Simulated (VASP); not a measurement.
A convergence study with VASP on WSi$_{2}$ (space group no. 139 when undisturbed): a few settings are varied, all else stays as given below, so the limit is that of these other settings. One atom is moved off its site, so that forces are finite. WSi$_{2}$ is metallic, and in metals the forces and pressures from tetrahedra with Blöchl corrections aren't exact derivatives of the energy. The largest force isn't yet settled at the densest mesh.

```xyz
3
Lattice="-1.6002 1.6002 3.9033 1.6002 -1.6002 3.9033 1.6002 1.6002 -3.9033" Properties=species:S:1:pos:R:3 pbc="T T T"
Si     0.0000     0.0000     5.2413
Si     0.0000     0.0000     2.6152
W      0.0000     0.0000     0.0000
```

All values below come from PBE GGA, VASP's PBE PAW potentials (set 64) (plane waves; VASP). The last row used: 300 eV cut-off, 14×14×14 Γ-centred mesh, tetrahedra with Blöchl corrections, potentials Si W_sv.

| setting | E (eV/atom) | pressure (GPa) | largest force (eV/Å) | irreducible k-points |
|---|---|---|---|---|
| 6×6×6 mesh | ? | 5.22 | ? | 30 |
| 7×7×7 mesh | -8.2549 | 5.22 | 0.612 | 40 |
| 9×9×9 mesh | ? | 5.23 | ? | 75 |
| 11×11×11 mesh | -8.2547 | 5.23 | 0.603 | 126 |
| 14×14×14 mesh | -8.2548 | 5.22 | 0.593 | 244 |

### Question
Complete the blanks.

### Answer

- 6×6×6 mesh, E (eV/atom): -8.2542
- 6×6×6 mesh, largest force (eV/Å): 0.625
- 9×9×9 mesh, E (eV/atom): -8.2546
- 9×9×9 mesh, largest force (eV/Å): 0.620

Left out are rungs that failed or repeat a setting and relaxations that didn't move; long series are thinned to 24 rows.

The structure is a typed WSi2 crystal (space group no. 139). The cell was not relaxed at this level, it is distorted from the ideal structure.
